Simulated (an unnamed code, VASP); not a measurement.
# HfTeS in two plane-wave programs, part 2 of 2

Wanted: the spread between two codes on one cell, functional and k mesh. The cell is taken from a series of runs on this material, whose earlier steps may have relaxed, scaled, displaced or heated it; both programs get it as it stands.

VASP 6.6.1 and the unnamed code.

So far: The starting structure; VASP: zone-centre phonons, PBEsol.

### Step 3. The unnamed code: zone-centre phonons, PBEsol

Level of this step: the unnamed code beside VASP: Kohn-Sham DFT, plane waves, PBEsol (unnamed code).

The unnamed code runs on its PAW soft_1 files.

The same cell, functional, mesh and smearing now go to the unnamed code, which takes its cutoff from its data sets.

input.yaml reads:

```yaml
crystal:
  lattice:
    - [3.7343976054, 0.0, 0.0]
    - [-1.8671988027, 3.266424026, 0.0]
    - [0.0, 0.0, 30.0]
  atoms:
    - { symbol: Hf, position: [0.0001461443, 0.0002922887, 0.3389449777] }
    - { symbol: S, position: [0.3323690373, 0.6647380746, 0.3819382255] }
    - { symbol: Te, position: [0.6674848183, 0.3349696367, 0.2757834635] }
  periodic: [true, true, false]
kpoints:
  mp_grid: { grid: [15, 15, 1] }
hamiltonian:
  xc: pbesol
  pseudopotentials: { kind: paw, paw: { folder: soft_1 }, xc_functional: pbe }
scf:
  occupations: { method: methfessel_paxton, width: 0.2 }
output:
  eigenvalues: true
phonons:
  method: dfpt
```

On the command line:

```console
dft run input.yaml --threads 8 --pin off --max-ram 16384MiB --backend cpu --events-out ev --progress --plain --runs-dir out
```

Numbers of over 12 decimals in the logs are rounded to 6 here.

The program printed:

```text
zone centre: on kpoints.mp_grid the ground state, and the responses unless they are solved on pairs of k-points, stand on 64 of the mesh's 225 k-points, reduced under 2 symmetry operations, with k and −k counted as one. Each operation leaves every solved displacement unchanged or reverses it
Engine: dft, aarch64-unknown-linux-gnu
Pseudopotentials: kind: paw
Pseudopotential: Hf, paw, valence charge 26, recommended cutoff 420 eV (normal), soft_1/Hf.paw
Pseudopotential: S, paw, valence charge 6, recommended cutoff 420 eV (normal), soft_1/S.paw
Pseudopotential: Te, paw, valence charge 16, recommended cutoff 420 eV (normal), soft_1/Te.paw
Functional definition: PBEsol
  exchange = pbesol_x
  correlation = pbesol_c
Crystal: 3 atoms, lattice volume = 365.944 Å³
Basis set: ecut = 420 eV, 7177 PW (Γ), exchange–correlation on 54×54×432 points (8 copies of the dense FFT grid, shifted against one another)
Bands: 29, of which v1, the nominal top of the filled ones, is band 24 counted from 1 (23 counted from 0)
Symmetry: 2 space group operations
k-points: 64 of 225 (time reversal used)
Non-local potential: Hf, projectors of the file, l = 0: 3, l = 1: 2, l = 2: 2, l = 3: 3
Non-local potential: S, projectors of the file, l = 0: 2, l = 1: 2, l = 2: 1
Non-local potential: Te, projectors of the file, l = 0: 2, l = 1: 2, l = 2: 2, l = 3: 1
PAW form: soft (Blöchl's): semilocal exchange-correlation on the pseudo side does not see the compensation charge
PAW frozen core: Hf, regenerated for the run's functional, and the local potential with it (the file was generated under x = pbe(κ = 0.804, μ = 0.219515), c = pbe(β = 0.066725))
PAW frozen core: S, regenerated for the run's functional, and the local potential with it (the file was generated under x = pbe(κ = 0.804, μ = 0.219515), c = pbe(β = 0.066725))
PAW frozen core: Te, regenerated for the run's functional, and the local potential with it (the file was generated under x = pbe(κ = 0.804, μ = 0.219515), c = pbe(β = 0.066725))
PAW one-centre angular grid: Hf, 590 points (default); XC on 64 Gauss nodes
PAW one-centre angular grid: S, 110 points (default); XC on 64 Gauss nodes
PAW one-centre angular grid: Te, 590 points (default); XC on 64 Gauss nodes
Initial density: superposition of atomic densities (neutral atoms: chi_scale 0, normalization atom)
Initial wavefunctions: pseudopotential atomic-orbital guess
Functional: x = pbesol(κ = 0.804, μ = 0.123457), c = pbesol(β = 0.046)
SCF iter   1: F=—  HF=-23389.333137 eV  |F-HF|=—  |Δ(HF+E_count)|=         —  Δρ=1.78e-2  dr2=1.78e0  ethr=3.10e-3  ⟨swp⟩=13.0  Hψ=12560  notcnv=0
preconditioner: auto → LDOS  [metal: Δε(μ)=0.072 eV  Ē_g=11.353 eV  σ=0.200 eV  W_gap=0.30  n_scr=28 (ndim 8)  ℏωp=10.6 eV  f_vac=0.762  D(μ)=0.31/eV (n_scr^D=2)  β→1.0]
SCF iter   2: F=—  HF=-23389.498292 eV  |F-HF|=—  |Δ(HF+E_count)|=   1.65e-1  S|Δr|=    0.00e0  Δρ=1.83e-2  dr2=2.25e0  ethr=3.10e-3  ⟨swp⟩=4.9  Hψ=6169  notcnv=0  defer=10
SCF iter   3: F=—  HF=-23388.816656 eV  |F-HF|=—  |Δ(HF+E_count)|=   6.82e-1  S|Δr|=    0.00e0  Δρ=2.30e-3  dr2=3.77e-2  ethr=3.10e-3  ⟨swp⟩=4.2  Hψ=4751  notcnv=0  defer=8
SCF iter   4: F=—  HF=-23388.806001 eV  |F-HF|=—  |Δ(HF+E_count)|=   1.07e-2  S|Δr|=    0.00e0  Δρ=1.07e-3  dr2=5.70e-3  ethr=7.86e-5  ⟨swp⟩=3.1  Hψ=4760  notcnv=0  defer=6
SCF iter   5: F=—  HF=-23388.803833 eV  |F-HF|=—  |Δ(HF+E_count)|=   2.17e-3  S|Δr|=    0.00e0  Δρ=2.00e-4  dr2=1.82e-4  ethr=1.19e-5  ⟨swp⟩=3.1  Hψ=3748  notcnv=0  defer=6
SCF iter   6: F=—  HF=-23388.803905 eV  |F-HF|=—  |Δ(HF+E_count)|=   7.20e-5  S|Δr|=    0.00e0  Δρ=7.18e-5  dr2=6.03e-5  ethr=3.78e-7  ⟨swp⟩=3.3  Hψ=4198  notcnv=0  defer=6
SCF iter   7: F=—  HF=-23388.803909 eV  |F-HF|=—  |Δ(HF+E_count)|=   3.31e-6  S|Δr|=    0.00e0  Δρ=3.72e-5  dr2=7.29e-6  ethr=1.26e-7  ⟨swp⟩=3.4  Hψ=3661  notcnv=0  defer=6
SCF iter   8: F=—  HF=-23388.803909 eV  |F-HF|=—  |Δ(HF+E_count)|=   7.44e-7  S|Δr|=    0.00e0  Δρ=1.80e-5  dr2=9.44e-7  ethr=1.52e-8  ⟨swp⟩=3.4  Hψ=3369  notcnv=0  defer=6
SCF iter   9: F=—  HF=-23388.803990 eV  |F-HF|=—  |Δ(HF+E_count)|=   8.11e-5  S|Δr|=    0.00e0  Δρ=7.01e-6  dr2=1.49e-7  ethr=1.97e-9  ⟨swp⟩=3.1  Hψ=3876  notcnv=0  defer=6
SCF iter  10: F=—  HF=-23388.803991 eV  |F-HF|=—  |Δ(HF+E_count)|=   3.12e-7  S|Δr|=    0.00e0  Δρ=2.51e-6  dr2=2.14e-8  ethr=3.11e-10  ⟨swp⟩=2.8  Hψ=4028  notcnv=0  defer=6
SCF iter  11: F=—  HF=-23388.803991 eV  |F-HF|=—  |Δ(HF+E_count)|=   1.94e-8  S|Δr|=    0.00e0  Δρ=8.80e-7  dr2=1.98e-9  ethr=4.47e-11  ⟨swp⟩=3.3  Hψ=4093  notcnv=0  defer=6
SCF iter  12: F=—  HF=-23388.803991 eV  |F-HF|=—  |Δ(HF+E_count)|=   1.38e-8  S|Δr|=    0.00e0  Δρ=1.89e-7  dr2=1.23e-10  ethr=4.13e-12  ⟨swp⟩=3.3  Hψ=4068  notcnv=0  defer=6
SCF iter  13: F=—  HF=-23388.803991 eV  |F-HF|=—  |Δ(HF+E_count)|=   2.04e-9  S|Δr|=    0.00e0  Δρ=7.37e-8  dr2=2.22e-11  ethr=1.00e-12  ⟨swp⟩=3.2  Hψ=3682  notcnv=0  defer=6
SCF iter  14: F=-23388.803991 eV  HF=-23388.803991 eV  |F-HF|=3.82e-10  |Δ(HF+E_count)|=  6.80e-10  S|Δr|=    0.00e0  Δρ=1.81e-8  dr2=6.32e-13  ethr=1.00e-12  ⟨swp⟩=14.5  Hψ=14352  notcnv=0
SCF 1 converged in 14 iterations: F = -23388.803991 eV  dr2 = 6.32e-13
  greatest PAW one-centre occupation: 0.998 electrons in one spin orbital (limit 2), on the Hf atom at site 0 (counted from 0), in its partial waves of l = 3
DFPT response loops at Γ: preconditioner auto → none (partly filled bands, converged f_vac=0.770); β = 0.50; Broyden in place of MSR1
SCF converged after 14 iterations
Stability not checked: this state was not tested for a lower state beside it, because cold or Methfessel-Paxton smearing, or corrected tetrahedra, fill the levels in a way that the test cannot read (fill_not_monotonic; see scf.lower_state_search)
Free energy (F): -23388.803991 eV
Harris-Foulkes:  -23388.803991 eV  (|F-HF|=3.82e-10)
Internal energy: -23388.804745 eV  (E = F + TS)
E sigma→0 (E₀):  -23388.804179 eV
Entropy (-TS):   0.000754 eV (0.251 meV/atom)
Fermi energy:    -4.715815 eV
Step filling:    the computed levels leave a gap of 0.0116 eV = 0.1 smearing widths at the electron count; against every level under it full and every level over it empty, smearing changes F+E_penalty+E_count by -1.199 meV and its σ→0 estimate by -1.388 meV
--- Per-component energies (eV) ---
  E_band       = -1174.662137
  E_kinetic    = 684.857692
  E_local      = -113712.426519  (includes V_loc(G=0)·N_el)
  E_nonlocal   = 170.619579
  E_hartree    = 56294.811024
  E_xc         = -473.313783
  E_vxc        = -438.043124  (∫ρ·V_xc dr)
  E_paw        = -12763.174062  (= ΣΔE_a)
  E_vpaw       = -469.292042  (= ΣTr[D̂ρ^β])
  E_aug_tail   = 0.000177  (compensation charges beyond the density's cutoff)
  E_ewald      = 46408.133331
  E_core_change = 1.687817  (= ΣΔE_core)
  E_smearing   = 0.000754  (= −TS)
  E_closure    = -0.000000  (closes the sum)
  Σ components = -23388.803991   (vs F -23388.803991, Δ=0.00e0)
--- Band table (eV; the first three rows and the last of 64) ---
  k-point 0: bands = [... 20 lower, -8.4529, -6.8692, -4.5039, -4.4295, -3.9953, -3.9147, -3.2539, -1.3608, ... 1 higher]
  k-point 1: bands = [... 20 lower, -8.4362, -6.7665, -5.0799, -4.7138, -3.8841, -3.6123, -3.0727, -1.2349, ... 1 higher]
  k-point 2: bands = [... 20 lower, -8.3930, -6.6128, -5.9662, -5.1030, -3.9765, -3.1817, -2.8177, -1.2730, ... 1 higher]
  k-point 63: bands = [... 20 lower, -8.6215, -8.0549, -7.1575, -6.7517, -3.8488, -2.8987, -2.0371, -1.0611, ... 1 higher]
--- Phonons (Γ-DFPT): 9 representative perturbations + reference, on 64 of 225 k-points (Σ response iterations 42) ---
  k mesh reduced under 2 symmetry operations, with k and −k counted as one. Each operation leaves every solved displacement unchanged or reverses it
  ASR residual: 4.746e-5 → 0.000e0 eV/Å²; symmetrization residual: 1.815e-5 eV/Å²
  ASR residual per site (eV/Å²): 4.75e-5 3.82e-5 2.29e-5
  Γ frequencies (cm⁻¹): 0.00 0.00 0.00 91.11 91.79 177.79 229.02 229.07 288.98
  non-analytic LO–TO correction: not included (Born effective charges unavailable; polar crystals: no LO–TO splitting at Γ)
```

It took 2.4 min on 8 threads of Arm Neoverse V1, shared host; peak memory 2.6 GiB.

### Step 4. Side by side

Known differences besides the potentials themselves: the unnamed code cuts the interaction across the vacuum, VASP repeats the sheet without a dipole correction; the data sets hold 48 valence electrons in the unnamed code (on its PAW soft_1 files) and 22 in VASP; the cutoff is 420 eV in the unnamed code and 500 eV in VASP; the unnamed code makes its cores anew for this functional, VASP keeps those of its PBE data sets. Total energies have different zeros and are not compared.

The two programs side by side:

| quantity | unnamed code | VASP | difference |
| --- | --- | --- | --- |
| optical mode 1 (cm⁻¹) | 91.1 | 90.7 | +0.43 % |
| optical mode 2 (cm⁻¹) | 91.8 | 91.4 | +0.46 % |
| optical mode 3 (cm⁻¹) | 177.8 | 177.8 | -0.02 % |
| optical mode 4 to 5 (cm⁻¹) | 229.0 | 228.4 | +0.28 % |
| optical mode 6 (cm⁻¹) | 289.0 | 289.5 | -0.19 % |

Modes are paired by rising frequency, not by their patterns, so a pair may set unlike modes beside each other; they are those without the splitting of longitudinal modes. Where the cell holds vacuum, a pressure given here is an average over it and none of the material.

### Step 5. What came out

```
r.m.s. difference of the optical zone-centre modes, each program's sorted by frequency (zone-centre phonons, PBEsol) : 0.48 cm⁻¹
```

In words: The r.m.s. difference of the optical zone-centre modes, each program's sorted by frequency is 0.48 cm⁻¹ (zone-centre phonons, PBEsol). The data sets hold unlike numbers of valence electrons (48 in the unnamed code and 22 in VASP), so part of the differences may come from the potentials. Such differences can come from data sets, numerical settings and the points named under the comparisons, not from the functional's error against experiment.

[Lines on the potential files, build, host, timing and source positions are cut from VASP's logs without a mark.]

[Logs are printed without paths, hosts, clocks, repeated set-up lines and the standing remarks that a program may print on its own settings, such as how far it seeks lower states.]

[Hosts, paths, dates, database ids (printed as entryN), source tags and the programs' standing remarks are cut or masked in the printed files.]

[VASP runs that did not converge can be left out without a line of their own.]
